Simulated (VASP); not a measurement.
# Ge48H16WF6 in VASP: single point with PBE+D3(BJ)

Aim: the single point of Ge48H16WF6 with PBE+D3(BJ).

All numbers are computed with VASP 6.6.1; they aren't measurements. Logs are shortened: lines on timing, memory, paths and dates and some standing lists are left out, and cuts for length are marked.

## 1. The structure

The cell holds a slab with vacuum, 71 atoms: a = 11.316 Å, b = 11.316 Å, c = 23.742 Å, α = 90.00°, β = 90.00°, γ = 90.00°.

The cell was built by a generator and needn't be a form met in nature.

## 2. Single point, PBE+D3(BJ)

Contents of INCAR:

```
  PREC = Accurate
  ENCUT = 400
  EDIFF = 1E-7
  ISMEAR = 0
  SIGMA = 0.05
  LREAL = Auto
  LASPH = T
  NELM = 80
  ALGO = Normal
  ISIF = 2
  LWAVE = F
  LCHARG = F
  GGA = PE
  IVDW = 12
  NBANDS = 413
  ISYM = 0
  NCORE = 4
```

Contents of KPOINTS:

```
regular mesh
0
Gamma
  1 1 1
```

Contents of POSCAR:

```
Ge48H16WF6
1.0
    8.0016203359      8.0016203359      0.0000000000
   -8.0016203359      8.0016203359      0.0000000000
    0.0000000000      0.0000000000     23.7419000000
Ge H W F
48 16 1 6
Direct
    0.7005149941      0.2994850059      0.4246458792
    0.7994850059      0.7005149941      0.4246458792
    0.0494850059      0.9505149941      0.4385453565
    0.2994850059      0.2005149941      0.4246458792
    0.9505149941      0.5494850059      0.4524448338
    0.2005149941      0.7994850059      0.4385453565
    0.4505149941      0.0494850059      0.4524448338
    0.5494850059      0.4505149941      0.4524448338
    0.8750000000      0.3750000000      0.3831791053
    0.8750000000      0.8750000000      0.3831791053
    0.1250000000      0.1250000000      0.3831791053
    0.3750000000      0.3750000000      0.3831791053
    0.1250000000      0.6250000000      0.3831791053
    0.3750000000      0.8750000000      0.3831791053
    0.6250000000      0.1250000000      0.3831791053
    0.6250000000      0.6250000000      0.3831791053
    0.0000000000      0.2500000000      0.3236008913
    0.0000000000      0.7500000000      0.3236008913
    0.2500000000      0.0000000000      0.3236008913
    0.5000000000      0.2500000000      0.3236008913
    0.2500000000      0.5000000000      0.3236008913
    0.5000000000      0.7500000000      0.3236008913
    0.7500000000      0.0000000000      0.3236008913
    0.7500000000      0.5000000000      0.3236008913
    0.8750000000      0.1250000000      0.2640226772
    0.8750000000      0.6250000000      0.2640226772
    0.1250000000      0.8750000000      0.2640226772
    0.3750000000      0.1250000000      0.2640226772
    0.1250000000      0.3750000000      0.2640226772
    0.3750000000      0.6250000000      0.2640226772
    0.6250000000      0.8750000000      0.2640226772
    0.6250000000      0.3750000000      0.2640226772
    0.7500000000      0.2500000000      0.2044444632
    0.7500000000      0.7500000000      0.2044444632
    0.0000000000      0.0000000000      0.2044444632
    0.2500000000      0.2500000000      0.2044444632
    0.0000000000      0.5000000000      0.2044444632
    0.2500000000      0.7500000000      0.2044444632
    0.5000000000      0.0000000000      0.2044444632
    0.5000000000      0.5000000000      0.2044444632
    0.8750000000      0.3750000000      0.1448662491
    0.8750000000      0.8750000000      0.1448662491
    0.1250000000      0.1250000000      0.1448662491
    0.3750000000      0.3750000000      0.1448662491
    0.1250000000      0.6250000000      0.1448662491
    0.3750000000      0.8750000000      0.1448662491
    0.6250000000      0.1250000000      0.1448662491
    0.6250000000      0.6250000000      0.1448662491
    0.9510221023      0.2989778977      0.1052990704
    0.7989778977      0.4510221023      0.1052990704
    0.9510221023      0.7989778977      0.1052990704
    0.7989778977      0.9510221023      0.1052990704
    0.2010221023      0.0489778977      0.1052990704
    0.0489778977      0.2010221023      0.1052990704
    0.4510221023      0.2989778977      0.1052990704
    0.2989778977      0.4510221023      0.1052990704
    0.2010221023      0.5489778977      0.1052990704
    0.0489778977      0.7010221023      0.1052990704
    0.4510221023      0.7989778977      0.1052990704
    0.2989778977      0.9510221023      0.1052990704
    0.7010221023      0.0489778977      0.1052990704
    0.5489778977      0.2010221023      0.1052990704
    0.7010221023      0.5489778977      0.1052990704
    0.5489778977      0.7010221023      0.1052990704
    0.2620027498      0.7379972502      0.5498570823
    0.1094493914      0.7682503643      0.5783300711
    0.3012925353      0.6987030639      0.6209907815
    0.4199251676      0.7023745231      0.5311060315
    0.2215969745      0.5776055994      0.5403396379
    0.3077788276      0.8930143493      0.5691060208
    0.0108916273      0.9891083727      0.5084112269
```

Potentials or basis: VASP PAW PBE potentials, release 64 (Ge_d, H, W_sv, F).

The run is started by

```sh
$ cat potpaw_PBE.64/Ge_d/POTCAR potpaw_PBE.64/H/POTCAR potpaw_PBE.64/W_sv/POTCAR potpaw_PBE.64/F/POTCAR > POTCAR
$ mpirun -np 8 vasp_gam > vasp.out
```

OUTCAR:

```text
PREC = Accurate
   ENCUT = 400
   EDIFF = 1E-7
   ISMEAR = 0
   LREAL = Auto
   LASPH = T
   NELM = 80
   ISIF = 2
   GGA = PE
   IVDW = 12
   ISYM = 0
 IVDW          = 12

 ion  position               nearest neighbor table
   1  0.701  0.299  0.425-   9 2.37  15 2.37   8 2.51
   2  0.799  0.701  0.425-  10 2.37  16 2.37   5 2.51
   3  0.049  0.951  0.439-  71 1.77   6 2.42  11 2.52  10 2.52
   4  0.299  0.201  0.425-  11 2.37  12 2.37   7 2.51
   5  0.951  0.549  0.452-   2 2.51   9 2.71  13 2.71
   6  0.201  0.799  0.439-   3 2.42  13 2.52  14 2.52  65 2.82
   7  0.451  0.049  0.452-   4 2.51  14 2.71  15 2.71
   8  0.549  0.451  0.452-   1 2.51  12 2.71  16 2.71
   9  0.875  0.375  0.383-   1 2.37  17 2.45  24 2.45   5 2.71
  10  0.875  0.875  0.383-   2 2.37  18 2.45  23 2.45   3 2.52
  11  0.125  0.125  0.383-   4 2.37  17 2.45  19 2.45   3 2.52
  12  0.375  0.375  0.383-   4 2.37  20 2.45  21 2.45   8 2.71
  13  0.125  0.625  0.383-  18 2.45  21 2.45   6 2.52   5 2.71
  14  0.375  0.875  0.383-  19 2.45  22 2.45   6 2.52   7 2.71
[... 32 lines left out ...]
  47  0.625  0.125  0.145-  61 1.54  62 1.54  33 2.45  39 2.45
  48  0.625  0.625  0.145-  63 1.54  64 1.54  34 2.45  40 2.45
  49  0.951  0.299  0.105-  41 1.54
  50  0.799  0.451  0.105-  41 1.54
  51  0.951  0.799  0.105-  42 1.54
  52  0.799  0.951  0.105-  42 1.54
  53  0.201  0.049  0.105-  43 1.54
  54  0.049  0.201  0.105-  43 1.54
[... 8 lines left out ...]
  63  0.701  0.549  0.105-  48 1.54
  64  0.549  0.701  0.105-  48 1.54
  65  0.262  0.738  0.550-  67 1.80  68 1.89  66 1.89  70 1.89  69 1.89   6 2.82
  66  0.109  0.768  0.578-  65 1.89
  67  0.301  0.699  0.621-  65 1.80
  68  0.420  0.702  0.531-  65 1.89
  69  0.222  0.578  0.540-  65 1.89
  70  0.308  0.893  0.569-  65 1.89
  71  0.011  0.989  0.508-   3 1.77

IMPORTANT INFORMATION: All symmetrisations will be switched off!
NOSYMM: (Re-)initialisation of all symmetry stuff for point group C_1.

----------------------------------------------------------------------------------------

                                     Primitive cell

  volume of cell :    3040.1944

  direct lattice vectors                    reciprocal lattice vectors
     8.001620336  8.001620336  0.000000000     0.062487344  0.062487344  0.000000000
    -8.001620336  8.001620336  0.000000000    -0.062487344  0.062487344  0.000000000
     0.000000000  0.000000000 23.741900000     0.000000000  0.000000000  0.042119628

  length of vectors
    11.316000000 11.316000000 23.741900000     0.088370449  0.088370449  0.042119628

  position of ions in fractional coordinates (direct lattice)
     0.700514994  0.299485006  0.424645879
     0.799485006  0.700514994  0.424645879
     0.049485006  0.950514994  0.438545357
     0.299485006  0.200514994  0.424645879
     0.950514994  0.549485006  0.452444834
     0.200514994  0.799485006  0.438545357
[... 63 lines left out ...]
     0.307778828  0.893014349  0.569106021
     0.010891627  0.989108373  0.508411227

  ion indices of the primitive-cell ions
   primitive index   ion index
                 1           1
                 2           2
                 3           3
                 4           4
                 5           5
                 6           6
[... 63 lines left out ...]
                70          70
                71          71

----------------------------------------------------------------------------------------

 KPOINTS: regular mesh

Automatic generation of k-mesh.
 Grid dimensions read from file:
 generate k-points for:    1    1    1

 Generating k-lattice:

  Cartesian coordinates                     Fractional coordinates (reciprocal lattice)
     0.062487344  0.062487344  0.000000000     1.000000000  0.000000000  0.000000000
    -0.062487344  0.062487344  0.000000000     0.000000000  1.000000000  0.000000000
     0.000000000  0.000000000  0.042119628     0.000000000  0.000000000  1.000000000

  Length of vectors
     0.088370449  0.088370449  0.042119628

  Shift w.r.t. Gamma in fractional coordinates (k-lattice)
     0.000000000  0.000000000  0.000000000

 Subroutine IBZKPT returns following result:
 ===========================================

 Found      1 irreducible k-points:

 Following reciprocal coordinates:
            Coordinates               Weight
  0.000000  0.000000  0.000000      1.000000
   k-points           NKPTS =      1   k-points in BZ     NKDIM =      1   number of bands    NBANDS=    414
   number of dos      NEDOS =    301   number of ions     NIONS =     71
   total plane-waves  NPLWV = ******
   dimension x,y,z NGX =    80 NGY =   80 NGZ =  160
   dimension x,y,z NGXF=   160 NGYF=  160 NGZF=  320
   ions per type =              48  16   1   6
   NGX,Y,Z   is equivalent  to a cutoff of  11.75, 11.75, 11.20 a.u.
   NGXF,Y,Z  is equivalent  to a cutoff of  23.51, 23.51, 22.41 a.u.
 SYSTEM =  unknown system
   PREC   = accura    normal or accurate (medium, high low for compatibility)
   ISTART =      0    job   : 0-new  1-cont  2-samecut
   ICHARG =      2    charge: 1-file 2-atom 10-const
   ISPIN  =      1    spin polarized calculation?
   LNONCOLLINEAR =      F non collinear calculations
   LSORBIT =      F    spin-orbit coupling
   LASPH  =      T    aspherical Exc in radial PAW
   ENCUT  =  400.0 eV  29.40 Ry    5.42 a.u.  18.45 18.45 38.72*2*pi/ulx,y,z
   NELM   =     80;   NELMIN=  2; NELMDL= -5     # of ELM steps
   EDIFF  = 0.1E-06   stopping-criterion for ELM
   LREAL  =      T    real-space projection
   EDIFFG = 0.1E-05   stopping-criterion for IOM
   NSW    =      0    number of steps for IOM
   IBRION =     -1    ionic relax: 0-MD 1-quasi-New 2-CG
   NFREE  =      0    steps in history (QN), initial steepest desc. (CG)
   ISIF   =      2    stress and relaxation
   ISYM   =      0    0-nonsym 1-usesym 2-fastsym
   POTIM  = 0.5000    time-step for ionic-motion
   TEBEG  =    0.0;   TEEND  =   0.0 temperature during run
   PSTRESS=    0.0 pullay stress
   NELECT =     744.0000    total number of electrons
   NUPDOWN=      -1.0000    fix difference up-down
   EMIN   =  10.00;   EMAX   =-10.00  energy-range for DOS
   EFERMI =   0.00;   METHOD = LEGACY
   ISMEAR =     0;   SIGMA  =   0.05  broadening in eV -4-tet -1-fermi 0-gaus
   EFERMI_NEDOS =   21; number of points for ismear=-14 and -15
   IALGO  =     38    algorithm
   IMIX   =      4    mixing-type and parameters
     AMIX     =   0.40;   BMIX     =  1.00
     AMIX_MAG =   1.60;   BMIX_MAG =  1.00
  volume/ion in A,a.u.               =      42.82       288.96
  Fermi-wavevector in a.u.,A,eV,Ry     =   1.023997  1.935074 14.266660  1.048570
  Thomas-Fermi vector in A             =   2.157761
   LORBIT       =      0    0 simple, 1 ext, 2 COOP (PROOUT), +10 PAW based schemes
   GGA     = PE    functional components
   LHFCALC =     F    Hartree Fock is set to
   AEXX    =    0.0000 exact exchange contribution
   IVDW    =    12    specifies the selected vdW correction
   LEPSILON=     F    determine dielectric tensor
   LRPA    =     F    only Hartree local field effects (RPA)
 non-spin polarized calculation
 Gauss-broadening in eV      SIGMA  =   0.05
  energy-cutoff  :      400.00
  volume of cell :     3040.19
 maximum number of plane-waves:     27645
 NGX is ok and might be reduce to    80
   NGX = 37   NGY = 37   NGZ = 77

 number of electron     743.9999357 magnetization

 Free energy of the ion-electron system (eV)
  ---------------------------------------------------
  ext. energy  EPLUGINS =         0.00000000
  ---------------------------------------------------
  free energy    TOTEN  =      -297.40425418 eV

  energy without entropy =     -297.38974138  energy(sigma->0) =     -297.39699778

 E-fermi :  -1.2575     XC(G=0):  -4.6639

 val. band max:       -1.3159061693   @ k =   0.0000   0.0000   0.0000
 cond. band min:      -1.1992236269   @ k =   0.0000   0.0000   0.0000
 fundamental gap:      0.1166825424
 Fermi energy:        -1.2575359803

 k-point     1 :       0.0000    0.0000    0.0000
  band No.  band energies     occupation
      1     -78.9122      2.00000
      2     -43.2902      2.00000
      3     -43.1066      2.00000
      4     -42.9964      2.00000
      5     -26.6077      2.00000
      6     -26.2364      2.00000
[... 376 lines left out ...]
    383       0.2096      0.00000
    384       0.3220      0.00000
 [bands above 384 left out]

------------------------ aborting loop because EDIFF is reached ----------------------------------------

 Edisp (eV)  -12.12113

 E8    (eV) :    -5.4289

  FORCE on cell =-STRESS in cart. coord.  units (eV):
  Direction    XX          YY          ZZ          XY          YZ          ZX
  --------------------------------------------------------------------------------------
  -------------------------------------------------------------------------------------
  Total      17.69634     1.16240    -6.05689    -0.56616     0.17622     3.73306
  in kB       9.32594     0.61258    -3.19197    -0.29836     0.09287     1.96732
  external pressure =        2.25 kB  Pullay stress =        0.00 kB

 VOLUME and BASIS-vectors are now :
 -----------------------------------------------------------------------------
  energy-cutoff  :      400.00
  volume of cell :     3040.19
      direct lattice vectors                 reciprocal lattice vectors
     8.001620336  8.001620336  0.000000000     0.062487344  0.062487344  0.000000000
    -8.001620336  8.001620336  0.000000000    -0.062487344  0.062487344  0.000000000
     0.000000000  0.000000000 23.741900000     0.000000000  0.000000000  0.042119628

 POSITION                                       TOTAL-FORCE (eV/Angst)
 -----------------------------------------------------------------------------------
      3.20889      8.00162     10.08190        -0.098961     -0.006971     -0.504806
      0.79192     12.00243     10.08190         0.275805     -0.125206     -0.457008
     -7.20970      8.00162     10.41190        -0.846795      0.002450     -0.971660
      0.79192      4.00081     10.08190         0.256452      0.129435     -0.460954
      3.20889     12.00243     10.74190         1.093077      0.016431      0.134101
     -4.79273      8.00162     10.41190         1.718529     -0.008228      1.123840
[... 63 lines left out ...]
     -4.68283      9.60829     13.51166        -0.179320     -0.034184     -0.461862
     -7.82732      8.00162     12.07065        -0.130627      0.009254      0.245757
 -----------------------------------------------------------------------------------
    total drift:                                0.001413      0.000460      0.013451

  FREE ENERGIE OF THE ION-ELECTRON SYSTEM (eV)
  ---------------------------------------------------
  free  energy   TOTEN  =      -309.5253860779 eV

  energy  without entropy=     -309.5108732800  energy(sigma->0) =     -309.51812968
```

Run time: 3.6 min. Hardware: 8 MPI ranks of Intel Xeon 6975P-C (Granite Rapids), shared host; peak memory 0.44 GiB.

What came out:

- Free energy: -309.5254 eV
- Largest force: 3.498 eV/Å
- Band gap on the k mesh: 0.12 eV, direct
- Dispersion energy per atom: -0.171 eV

Forces on the atoms (eV/Å):
```
Ge  -0.099 -0.007 -0.505
Ge   0.276 -0.125 -0.457
Ge  -0.847  0.002 -0.972
Ge   0.256  0.129 -0.461
Ge   1.093  0.016  0.134
Ge   1.719 -0.008  1.124
Ge   1.090 -0.008  0.171
Ge  -1.209  0.006 -0.037
Ge  -0.008  1.131  0.465
Ge  -0.235  0.650  0.399
Ge  -0.238 -0.648  0.404
Ge   0.015  1.004  0.644
Ge  -0.898 -0.521  0.556
Ge  -0.907  0.535  0.554
Ge  -0.004 -1.121  0.473
Ge   0.018 -1.022  0.657
Ge  -0.112 -0.078  0.256
Ge   0.511 -0.031 -0.452
Ge   0.516  0.018 -0.460
Ge   0.098  0.007 -0.570
Ge  -0.042  0.107  0.297
Ge  -0.046 -0.113  0.300
Ge  -0.108  0.083  0.256
Ge   0.105 -0.004 -0.576
Ge   0.071 -0.001 -0.070
Ge   0.089 -0.021 -0.078
Ge  -0.301  0.010 -0.144
Ge   0.090  0.012 -0.079
Ge  -0.014 -0.002 -0.001
Ge   0.045  0.001 -0.051
Ge  -0.012  0.005 -0.005
Ge  -0.300  0.003 -0.100
Ge  -0.035 -0.002 -0.203
Ge   0.095 -0.066 -0.219
Ge   0.100 -0.002 -0.190
Ge   0.096  0.065 -0.217
Ge  -0.111  0.009 -0.187
Ge  -0.063  0.002 -0.227
Ge  -0.112 -0.012 -0.187
Ge   0.084  0.001 -0.187
Ge   0.044  0.012  0.020
Ge  -0.120  0.039  0.006
Ge  -0.117 -0.037  0.007
Ge  -0.093  0.012  0.009
Ge   0.046  0.017  0.017
Ge   0.049 -0.017  0.016
Ge   0.047 -0.009  0.019
Ge  -0.096 -0.012  0.010
H   -0.056 -0.016  0.054
H    0.062 -0.007  0.063
H   -0.060 -0.026  0.053
H    0.071 -0.027  0.012
H   -0.060  0.025  0.052
H    0.070  0.025  0.012
H   -0.063 -0.012  0.050
H    0.084 -0.020  0.028
H   -0.072  0.017  0.057
H    0.068 -0.003  0.057
H   -0.073 -0.016  0.056
H    0.068  0.003  0.058
H   -0.057  0.015  0.054
H    0.062  0.006  0.065
H   -0.062  0.013  0.050
H    0.084  0.019  0.026
W   -1.215 -0.034 -2.334
F    0.078  0.213 -0.607
F    1.218 -0.006  3.279
F   -0.224 -0.131 -0.534
F   -0.041 -0.022 -0.493
F   -0.179 -0.034 -0.462
F   -0.131  0.009  0.246
```

Levels at points of the mesh, in eV from the valence-band top:
| k point | band 370 | band 371 | band 372 | band 373 | band 374 | band 375 |
| --- | --- | --- | --- | --- | --- | --- |
| (0.00, 0.00, 0.00) | -0.23 | -0.07 | 0.00 | 0.12 | 0.21 | 0.32 |

Caveat: the cutoff is under 1.25 times the usual one of these potentials, so pressure, stress and relaxed cells hold a basis-set (Pulay) error; spin-orbit coupling is left out, which moves the levels of the heavy elements.
